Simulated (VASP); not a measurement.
# PtSe: band edges, masses and strain, part 2 of 3

Wanted: where the band edges of PtSe lie, how heavy the carriers are and how strain moves the gap. The cell is generated by rule, not measured, and may not be a known phase.

VASP 6.6.1, plane waves and PAW; the level of theory is named at each step.

So far. Step 3 (Bands on a dense mesh): At -15.1 GPa the cell is away from the equilibrium volume of this level: left free, it would shrink.

The structure was built from a prototype and need not be the compound's stable phase.

### Step 4. Bands with spin-orbit coupling

This step: PBEsol, spin-orbit coupling; plane waves and PAW (Pt, Se); invented cell (VASP 6.6.1).

Spin-orbit coupling can split and shift the band edges, more so for heavy elements, so the bands are solved again with spinors.

Input file INCAR:

```
SYSTEM = PtSe
PREC = Accurate
ENCUT = 400
EDIFF = 1E-06
NELM = 100
ISMEAR = 0
SIGMA = 0.02
LREAL = .FALSE.
ALGO = Normal
GGA = PS
LNONCOLLINEAR = .TRUE.
MAGMOM = 0 0 0 0 0 0
NBANDS = 28
GGA_COMPAT = .FALSE.
LASPH = .TRUE.
LSORBIT = .TRUE.
LMAXMIX = 4
LORBIT = 11
LWAVE = .FALSE.
LCHARG = .FALSE.
KPAR = 4
ISIF = 2
```

Input file POSCAR:

```
PtSe
1.0
    0.0000000000      2.7300000000      2.7300000000
    2.7300000000      0.0000000000      2.7300000000
    2.7300000000      2.7300000000      0.0000000000
Pt Se
1 1
Direct
    0.0000000000      0.0000000000      0.0000000000
    0.5000000000      0.5000000000      0.5000000000
```

Input file KPOINTS:

```
Automatic mesh
0
Gamma
8 8 8
0 0 0
```

Input file KPOINTS_OPT:

```
Line mode
16
Line-mode
Reciprocal
  0.00000000   0.00000000   0.00000000 GAMMA
  0.50000000   0.00000000   0.50000000 X

  0.50000000   0.00000000   0.50000000 X
  0.50000000   0.25000000   0.75000000 W

  0.50000000   0.25000000   0.75000000 W
  0.37500000   0.37500000   0.75000000 K

  0.37500000   0.37500000   0.75000000 K
  0.00000000   0.00000000   0.00000000 GAMMA

  0.00000000   0.00000000   0.00000000 GAMMA
  0.50000000   0.50000000   0.50000000 L

  0.50000000   0.50000000   0.50000000 L
  0.62500000   0.25000000   0.62500000 U

  0.62500000   0.25000000   0.62500000 U
  0.50000000   0.25000000   0.75000000 W

  0.50000000   0.25000000   0.75000000 W
  0.50000000   0.50000000   0.50000000 L

  0.50000000   0.50000000   0.50000000 L
  0.37500000   0.37500000   0.75000000 K

  0.62500000   0.25000000   0.62500000 U
  0.50000000   0.00000000   0.50000000 X
```

PAW data sets: Pt and Se (PBE family, release 64).

On the command line:

```
> mpirun -np 4 vasp_ncl
```

What it wrote:

```text
[... set-up lines as in an earlier step ...]
 entering main loop
       N       E                     dE             d eps       ncg     rms          rms(c)
DAV:   1     0.664638659279E+02    0.66464E+02   -0.61105E+03  1648   0.824E+02
DAV:   2    -0.816524969020E+01   -0.74629E+02   -0.68981E+02  1944   0.190E+02
DAV:   3    -0.112237033477E+02   -0.30585E+01   -0.30060E+01  1872   0.366E+01
DAV:   4    -0.112455377940E+02   -0.21834E-01   -0.21825E-01  1876   0.346E+00
DAV:   5    -0.112458178437E+02   -0.28005E-03   -0.28005E-03  1796   0.386E-01    0.879E+00
DAV:   6    -0.110168632370E+02    0.22895E+00   -0.74369E-01  1752   0.884E+00    0.524E+00
DAV:   7    -0.109889056034E+02    0.27958E-01   -0.43693E-02  1696   0.246E+00    0.300E+00
DAV:   8    -0.109826430838E+02    0.62625E-02   -0.19452E-02  1764   0.987E-01    0.803E-01
DAV:   9    -0.109823818617E+02    0.26122E-03   -0.39811E-04  1748   0.184E-01    0.207E-01
DAV:  10    -0.109822211962E+02    0.16067E-03   -0.58648E-04  1684   0.157E-01    0.340E-02
DAV:  11    -0.109822070939E+02    0.14102E-04   -0.49479E-05  1704   0.709E-02    0.120E-02
DAV:  12    -0.109822080035E+02   -0.90957E-06   -0.36677E-06  1788   0.117E-02
   1 F= -.10982208E+02 E0= -.10982006E+02  d E =-.404190E-03  mag=    -0.0000    -0.0000     0.0000
 Start KPOINTS_OPT (optional k-point list driver)
k-point batch [1-29\160]
       N       E                     dE             ncg
DAV:   1     0.304475093500E+04   -0.75997E+04     1640
DAV:   2     0.943236956693E+03   -0.21015E+04     1912
DAV:   3     0.866199125554E+03   -0.77038E+02     2028
DAV:   4     0.865628379729E+03   -0.57075E+00     1876
DAV:   5     0.865619526962E+03   -0.88528E-02     1840
DAV:   6     0.865619313882E+03   -0.21308E-03     1884
DAV:   7     0.865619307858E+03   -0.60246E-05     1736
DAV:   8     0.865619307645E+03   -0.21295E-06     1276
[...]
k-point batch [146-160\160]
       N       E                     dE             ncg
DAV:   1     0.820111723640E+04   -0.59783E+04      848
DAV:   2     0.714938494795E+04   -0.10517E+04      956
DAV:   3     0.711106095588E+04   -0.38324E+02     1108
DAV:   4     0.711078254301E+04   -0.27841E+00      968
DAV:   5     0.711077827752E+04   -0.42655E-02      980
DAV:   6     0.711077817647E+04   -0.10105E-03      984
DAV:   7     0.711077817380E+04   -0.26721E-05      884
DAV:   8     0.711077817369E+04   -0.11198E-06      748
```

Run time: 46 s. Hardware: 4 MPI ranks of AMD EPYC 9R45, shared host; peak memory 1 GiB; 3 min of CPU time.

OUTCAR, selected parts (step 4):

```text
The static configuration has the point symmetry O_h .

 Found     29 irreducible k-points:

   k-points           NKPTS =     29   k-points in BZ     NKDIM =     29   number of bands    NBANDS=     28

   NELECT =      16.0000    total number of electrons

 E-fermi :   6.0637

 k-point     1 :       0.0000    0.0000    0.0000
  band No.  band energies     occupation
    ...
     14       4.3548      1.00000
     15       4.9510      1.00000
     16       4.9510      1.00000
     17       4.9510      1.00000
     18       4.9510      1.00000
     19       6.7350      0.00000
     20       6.7350      0.00000
     21      15.9121      0.00000
     22      15.9121      0.00000
     23      16.9339      0.00000
    ...

 k-point     2 :       0.1250    0.0000    0.0000
  band No.  band energies     occupation
    ...
     14       4.2788      1.00000
     15       5.4930      1.00000
     16       5.4930      1.00000
     17       5.6579      1.00000
     18       5.6579      1.00000
     19       8.1188      0.00000
     20       8.1188      0.00000
     21      14.6112      0.00000
     22      14.6112      0.00000
     23      15.8368      0.00000
    ...

  Total       -3.7693678     -3.7693678     -3.7693678     -0.0000000     -0.0000000      0.0000000
  in kB     -148.4093139   -148.4093139   -148.4093139     -0.0000000     -0.0000000      0.0000000
  external PRESSURE =    -148.4093139 kB  Pullay stress =       0.0000000 kB

 POSITION                                       TOTAL-FORCE (eV/Angst)
 -----------------------------------------------------------------------------------
      0.00000      0.00000      0.00000         0.000000      0.000000      0.000000
      2.73000      2.73000      2.73000        -0.000000     -0.000000     -0.000000
 -----------------------------------------------------------------------------------
    total drift:                               -0.000000      0.000000      0.000000

  FREE ENERGIE OF THE ION-ELECTRON SYSTEM (eV)
  ---------------------------------------------------
  free  energy   TOTEN  =       -10.9822080035 eV

  energy  without entropy=      -10.9818038134  energy(sigma->0) =      -10.98200591

 Spin-Orbit-Coupling matrix elements
 Ion:    1  E_soc:     -0.6851442
 Ion:    2  E_soc:     -0.0305705

 total charge
# of ion       s       p       d       tot
------------------------------------------
    1        0.586   0.326   8.080   8.991
    2        1.479   2.112   0.075   3.666
--------------------------------------------------
tot          2.065   2.438   8.155  12.658

 magnetization (x)
# of ion       s       p       d       tot
------------------------------------------
    1        0.000   0.000   0.000   0.000
    2        0.000   0.000   0.000   0.000
--------------------------------------------------
tot          0.000   0.000   0.000   0.000

 magnetization (y)
# of ion       s       p       d       tot
------------------------------------------
    1       -0.000   0.000   0.000  -0.000
    2        0.000  -0.000   0.000  -0.000
--------------------------------------------------
tot         -0.000   0.000   0.000  -0.000

 magnetization (z)
# of ion       s       p       d       tot
------------------------------------------
    1        0.000   0.000  -0.000   0.000
    2        0.000  -0.000   0.000  -0.000
--------------------------------------------------
tot          0.000   0.000  -0.000   0.000

[... 7 parts as in an earlier step ...]

[... 5 further parts left out ...]
```

Numbers from this step:

* bands: 28
* irreducible k-points: 29
* free energy (TOTEN): -10.98 eV
* energy at zero smearing: -10.98 eV
* Fermi energy: 6.064 eV
* pressure: -14.84 GPa

The spin moment in the PAW sphere vanishes on all atoms.

On-site spin-orbit energy by atom:

```csv
atom,on-site spin-orbit energy (eV)
Pt1,-0.685
Se2,-0.031
```

Electronic bands along the path, in eV, zero at the Fermi level; # counts the bands kept:

```csv
point,#11,#12,#13,#14,#15,#16,#17,#18
Γ,-1.71,-1.71,-1.11,-1.11,-1.11,-1.11,0.67,0.67
0.53 of the way,-1.44,-1.44,-0.63,-0.63,-0.63,-0.63,3.41,3.41
X,-2.31,-2.31,-1.23,-1.23,-0.90,-0.90,-0.09,-0.09
0.47 of the way,-1.71,-1.71,-1.16,-1.16,-0.92,-0.92,1.59,1.59
W,-1.26,-1.26,-1.21,-1.21,-0.99,-0.99,4.39,4.39
0.47 of the way,-1.29,-1.29,-1.01,-1.01,-0.70,-0.70,3.47,3.47
K,-1.26,-1.26,-0.95,-0.95,-0.03,-0.03,2.38,2.38
0.47 of the way,-1.37,-1.37,-0.70,-0.70,2.08,2.08,4.90,4.90
Γ,-1.71,-1.71,-1.11,-1.11,-1.11,-1.11,0.67,0.67
0.47 of the way,-1.70,-1.70,0.57,0.57,0.64,0.64,3.53,3.53
L,-1.19,-1.19,2.43,2.43,2.49,2.49,3.18,3.18
0.47 of the way,-1.28,-1.28,0.58,0.58,1.55,1.55,3.94,3.94
U,-1.26,-1.26,-0.95,-0.95,-0.03,-0.03,2.38,2.38
0.47 of the way,-1.28,-1.28,-1.00,-1.00,-0.60,-0.60,3.28,3.28
W,-1.26,-1.26,-1.21,-1.21,-0.99,-0.99,4.39,4.39
0.47 of the way,-1.31,-1.31,0.11,0.11,0.60,0.60,4.64,4.64
L,-1.19,-1.19,2.43,2.43,2.49,2.49,3.18,3.18
0.47 of the way,-1.28,-1.28,0.58,0.58,1.55,1.55,3.94,3.94
K,-1.26,-1.26,-0.95,-0.95,-0.03,-0.03,2.38,2.38
jump to U,-1.26,-1.26,-0.95,-0.95,-0.03,-0.03,2.38,2.38
0.47 of the way,-1.52,-1.52,-1.04,-1.04,-0.91,-0.91,0.92,0.92
X,-2.31,-2.31,-1.23,-1.23,-0.90,-0.90,-0.09,-0.09
```

Of the projections kept (Pt, Se), the largest for each band there; the rest of the weight can lie on other orbitals:

```
point      #11      #12      #13      #14      #15      #16      #17      #18
    Γ  Se 0.91  Se 0.91  Se 0.93  Se 0.93  Se 0.93  Se 0.93  Pt 0.59  Pt 0.59
    X  Pt 0.98  Pt 0.98  Pt 1.00  Pt 1.00  Pt 0.96  Pt 0.96  Pt 0.84  Pt 0.84
    W  Pt 0.92  Pt 0.92  Pt 0.91  Pt 0.91  Pt 0.96  Pt 0.96  Pt 0.54  Pt 0.54
    K  Pt 0.96  Pt 0.96  Pt 0.94  Pt 0.94  Pt 0.71  Pt 0.71  Pt 0.69  Pt 0.69
    Γ  Se 0.91  Se 0.91  Se 0.93  Se 0.93  Se 0.93  Se 0.93  Pt 0.59  Pt 0.59
    L  Pt 0.98  Pt 0.98  Pt 0.53  Pt 0.53  Pt 0.56  Pt 0.56  Pt 0.58  Pt 0.58
```

### Step 5. Orbitals for bands with HSE06, ENCUT 400

This step: PBE; plane waves and PAW (Pt, Se); invented cell (VASP 6.6.1).

The hybrid starts from PBE orbitals, which saves many expensive cycles.

Input file INCAR:

```
SYSTEM = PtSe
PREC = Accurate
ENCUT = 400
EDIFF = 1E-05
NELM = 100
ISMEAR = 0
SIGMA = 0.02
LREAL = .FALSE.
ALGO = Normal
GGA = PE
NBANDS = 14
LASPH = .TRUE.
LORBIT = 11
LWAVE = .TRUE.
LCHARG = .FALSE.
KPAR = 4
```

POSCAR is that of step 4.

Input file KPOINTS:

```
Automatic mesh
0
Gamma
4 4 4
0 0 0
```

On the command line:

```
> mpirun -np 4 vasp_std
```

What it wrote:

```text
[banner, memory and clock lines left out]
running    4 mpi-ranks, on    1 nodes
 distrk:  each k-point on    1 cores,    4 groups
 distr:  one band on    1 cores,    1 groups

 POSCAR found type information on POSCAR PtSe
 POSCAR found :  2 types and       2 ions
 LDA part: xc-table for (Slater+PW92), standard interpolation
 POSCAR, INCAR and KPOINTS ok, starting setup
 FFT: planning ... GRIDC
 FFT: planning ... GRID_SOFT
 FFT: planning ... GRID
 WAVECAR not read
 entering main loop
       N       E                     dE             d eps       ncg     rms          rms(c)
DAV:   1     0.581414447099E+02    0.58141E+02   -0.62189E+03   232   0.807E+02
DAV:   2    -0.777425939095E+01   -0.65916E+02   -0.61278E+02   272   0.179E+02
DAV:   3    -0.951266903737E+01   -0.17384E+01   -0.17236E+01   248   0.284E+01
DAV:   4    -0.952117672783E+01   -0.85077E-02   -0.85067E-02   278   0.233E+00
DAV:   5    -0.952127654044E+01   -0.99813E-04   -0.99813E-04   260   0.252E-01    0.740E+00
DAV:   6    -0.937055392449E+01    0.15072E+00   -0.88884E-01   230   0.799E+00    0.520E+00
DAV:   7    -0.931928753423E+01    0.51266E-01   -0.11259E-01   236   0.314E+00    0.303E+00
DAV:   8    -0.931727617578E+01    0.20114E-02   -0.29668E-02   242   0.125E+00    0.321E-01
DAV:   9    -0.931652041114E+01    0.75576E-03   -0.38253E-03   236   0.498E-01    0.260E-01
DAV:  10    -0.931623991463E+01    0.28050E-03   -0.17475E-03   260   0.358E-01    0.738E-02
DAV:  11    -0.931619996727E+01    0.39947E-04   -0.57083E-05   230   0.694E-02    0.126E-02
DAV:  12    -0.931620085864E+01   -0.89136E-06   -0.12867E-05   168   0.291E-02
   1 F= -.93162009E+01 E0= -.93130635E+01  d E =-.627480E-02
 writing wavefunctions
```

Elapsed: 2.6 s, on 4 MPI ranks; peak memory 0.53 GiB; 8 s of CPU time.

From OUTCAR (step 5):

```text
   k-points           NKPTS =      8   k-points in BZ     NKDIM =      8   number of bands    NBANDS=     14

   NELECT =      16.0000    total number of electrons

 E-fermi :   6.3244

 k-point     1 :       0.0000    0.0000    0.0000
  band No.  band energies     occupation
    ...
      5       3.5323      2.00000
      6       3.5323      2.00000
      7       4.8295      2.00000
      8       4.8295      2.00000
      9       4.8295      2.00000
     10       6.9524      0.00000
     11      16.2332      0.00000
     12      17.2374      0.00000
     13      17.2374      0.00000
     14      17.2374      0.00000

  Total       -2.0053214     -2.0053214     -2.0053214      0.0000000      0.0000000      0.0000000
  in kB      -78.9544531    -78.9544531    -78.9544531      0.0000000      0.0000000      0.0000000
  external PRESSURE =     -78.9544531 kB  Pullay stress =       0.0000000 kB

 POSITION                                       TOTAL-FORCE (eV/Angst)
 -----------------------------------------------------------------------------------
      0.00000      0.00000      0.00000        -0.000000      0.000000     -0.000000
      2.73000      2.73000      2.73000         0.000000     -0.000000      0.000000
 -----------------------------------------------------------------------------------
    total drift:                               -0.000000      0.000000      0.000000

  FREE ENERGIE OF THE ION-ELECTRON SYSTEM (eV)
  ---------------------------------------------------
  free  energy   TOTEN  =        -9.3162008586 eV

  energy  without entropy=       -9.3099260567  energy(sigma->0) =       -9.31306346

[... 6 parts as in an earlier step ...]

[... 10 further parts left out ...]
```

Numbers from this step:

| Property | Result |
| --- | --- |
| bands | 14 |
| irreducible k-points | 8 |
| free energy (TOTEN) | -9.316 eV |
| energy at zero smearing | -9.313 eV |
| Fermi energy | 6.324 eV |
| pressure | -7.895 GPa |

The run ends at a pressure of -7.90 GPa.

### Step 6. Bands with HSE06, ENCUT 400

This step: HSE06; plane waves and PAW (Pt, Se); invented cell (VASP 6.6.1).

A quarter of screened exact exchange corrects much of the semilocal gap error; its cost forces a coarser mesh.

Input file INCAR:

```
SYSTEM = PtSe
PREC = Accurate
ENCUT = 400
EDIFF = 1E-06
NELM = 100
ISMEAR = 0
SIGMA = 0.02
LREAL = .FALSE.
ALGO = Normal
LHFCALC = .TRUE.
AEXX = 0.25
GGA = PE
HFSCREEN = 0.2
LASPH = .TRUE.
NBANDS = 14
PRECFOCK = Fast
LORBIT = 11
LWAVE = .FALSE.
LCHARG = .FALSE.
KPAR = 4
ISIF = 2
```

POSCAR is that of step 5.

KPOINTS is that of step 5.

Edit KPOINTS_OPT of step 4 so:

```diff
@@ -1,3 +1,3 @@
 Line mode
-16
+8
 Line-mode
```

The WAVECAR or CHGCAR of an earlier step is read.

On the command line:

```
> mpirun -np 4 vasp_std
```

What it wrote:

```text
[banner, memory and clock lines left out]
running    4 mpi-ranks, on    1 nodes
[...]
LDA part: xc-table for (Slater+PW92), standard interpolation
 found WAVECAR, reading the header
 POSCAR, INCAR and KPOINTS ok, starting setup
[...]
reading WAVECAR
 the WAVECAR file was read successfully
 initial charge from wavefunction
 entering main loop
       N       E                     dE             d eps       ncg     rms          rms(c)
DAV:   1    -0.110386779027E+02   -0.11039E+02   -0.40147E-01   224   0.584E+00    0.154E+00
DAV:   2    -0.110237644849E+02    0.14913E-01   -0.76387E-02   236   0.287E+00    0.741E-01
DAV:   3    -0.110288813181E+02   -0.51168E-02   -0.99534E-03   248   0.793E-01    0.512E-01
DAV:   4    -0.110277938752E+02    0.10874E-02   -0.17694E-03   230   0.439E-01    0.293E-01
[...]
DAV:  20    -0.110555096304E+02   -0.20979E-05   -0.26094E-07   142   0.440E-03    0.267E-02
DAV:  21    -0.110555108014E+02   -0.11710E-05   -0.93281E-08   136   0.274E-03    0.167E-02
DAV:  22    -0.110555115468E+02   -0.74546E-06   -0.41841E-08   142   0.185E-03
   1 F= -.11055512E+02 E0= -.11054187E+02  d E =-.265007E-02
 Start KPOINTS_OPT (optional k-point list driver)
k-point batch [1-8\80]
       N       E                     dE             ncg
DAV:   1     0.797476208036E+03   -0.14386E+04      240
DAV:   2     0.176828467726E+03   -0.62065E+03      254
DAV:   3     0.144847676321E+03   -0.31981E+02      278
DAV:   4     0.144483868832E+03   -0.36381E+00      242
DAV:   5     0.144480979802E+03   -0.28890E-02      260
DAV:   6     0.144480951531E+03   -0.28272E-04      254
DAV:   7     0.144480951159E+03   -0.37132E-06      184
k-point batch [9-16\80]
|                     _     ____    _    _    _____     _                     |
|                    | |   |  _ \  | |  | |  / ____|   | |                    |
|                    | |   | |_) | | |  | | | |  __    | |                    |
|                    |_|   |  _ <  | |  | | | | |_ |   |_|                    |
|                     _    | |_) | | |__| | | |__| |    _                     |
|                    (_)   |____/   \____/   \_____|   (_)                    |
|                                                                             |
|                                                                             |
|     internal error in CHECK_GEN_LAYOUT: G-vectors changed at ik:16 old:     |
|     744 new: 741                                                            |
|                                                                             |
|     If you are not a developer, you should not encounter this problem.      |
|     Please submit a bug report.                                             |
|                                                                             |

|                     _     ____    _    _    _____     _                     |
|                    | |   |  _ \  | |  | |  / ____|   | |                    |
|                    | |   | |_) | | |  | | | |  __    | |                    |
|                    |_|   |  _ <  | |  | | | | |_ |   |_|                    |
|                     _    | |_) | | |__| | | |__| |    _                     |
|                    (_)   |____/   \____/   \_____|   (_)                    |
|                                                                             |
|                                                                             |
|     internal error in CHECK_GEN_LAYOUT: G-vectors changed at ik:16 old:     |
|     744 new: 741                                                            |
|                                                                             |
|     If you are not a developer, you should not encounter this problem.      |
|     Please submit a bug report.                                             |
|                                                                             |

|                     _     ____    _    _    _____     _                     |
|                    | |   |  _ \  | |  | |  / ____|   | |                    |
|                    | |   | |_) | | |  | | | |  __    | |                    |
|                    |_|   |  _ <  | |  | | | | |_ |   |_|                    |
|                     _    | |_) | | |__| | | |__| |    _                     |
|                    (_)   |____/   \____/   \_____|   (_)                    |
|                                                                             |
|                                                                             |
|     internal error in CHECK_GEN_LAYOUT: G-vectors changed at ik:16 old:     |
|     744 new: 741                                                            |
|                                                                             |
|     If you are not a developer, you should not encounter this problem.      |
|     Please submit a bug report.                                             |
|                                                                             |

|                     _     ____    _    _    _____     _                     |
|                    | |   |  _ \  | |  | |  / ____|   | |                    |
|                    | |   | |_) | | |  | | | |  __    | |                    |
|                    |_|   |  _ <  | |  | | | | |_ |   |_|                    |
|                     _    | |_) | | |__| | | |__| |    _                     |
|                    (_)   |____/   \____/   \_____|   (_)                    |
|                                                                             |
|                                                                             |
|     internal error in CHECK_GEN_LAYOUT: G-vectors changed at ik:16 old:     |
|     744 new: 741                                                            |
|                                                                             |
|     If you are not a developer, you should not encounter this problem.      |
|     Please submit a bug report.                                             |
|                                                                             |

1
1
1
1
```

It took 64 s on 4 MPI ranks.

The run ended with an error.

VASP's message: “internal error in CHECK_GEN_LAYOUT: G-vectors changed at ik:16 old: 744 new: 741”. No number of this run is used.

(Part 2 of 3 ends here.)

[Lines on the potential files, build, host, timing and source positions are cut from VASP's logs without a mark.]

[Logs are printed without paths, hosts, clocks, repeated set-up lines and the standing remarks that a program may print on its own settings, such as how far it seeks lower states.]

[Hosts, paths, dates, database ids (printed as entryN), source tags and the programs' standing remarks are cut or masked in the printed files.]

[In band tables of VASP the shares of atoms and orbitals are scaled to a sum of 1 inside the atoms' spheres.]
